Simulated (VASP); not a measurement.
ZnCdTeSe (space group P3m1): computed properties

Method: PBEsol GGA, VASP's PBE PAW potentials (set 64) (plane waves; VASP).

- space group = P3m1 (156)
- cell = a = 4.258 Å, b = 4.258 Å, c = 7.1218 Å, α = 90.00°, β = 90.00°, γ = 120.00°
- volume per atom = 27.95 Å³/atom
- band gap (over mesh and band path) = none (metal, semimetal or under 0.01 eV)
- band gap with spin-orbit coupling = 0.02 eV
- density = 5.71 g/cm³

```yaml
crystal:
  lattice:
    - [3.68727, -2.12908, 0.00336]
    - [3.68727, 2.12908, 0.00336]
    - [-0.00586, 0.00000, 7.12180]
  atoms:
    - { symbol: Zn, position: [0.33334, 0.33334, 0.01523] }
    - { symbol: Cd, position: [0.66667, 0.66667, 0.47660] }
    - { symbol: Te, position: [0.33331, 0.33331, 0.64709] }
    - { symbol: Se, position: [0.66668, 0.66668, 0.10909] }
```

The path is coarsely sampled, and the 0.02 eV gap with spin-orbit coupling is a direct one at a point between A and Γ, so the PBEsol gap may be smaller or the bands may cross between the sampled points. PBEsol underestimates the gaps of II-VI semiconductors, so a vanishing gap here doesn't show that the real crystal is a metal or semimetal. Unless said otherwise, spin-orbit coupling is left out, though it shifts the bands of the heavy elements here.

The structure comes from a computed database's ZnCdTeSe entry (Cm); how it stands against other phases isn't given here. It was relaxed first, which changed the volume by -6 %. The relaxed cell has space group P3m1. Symmetry was kept, so distortions that lower it aren't found.
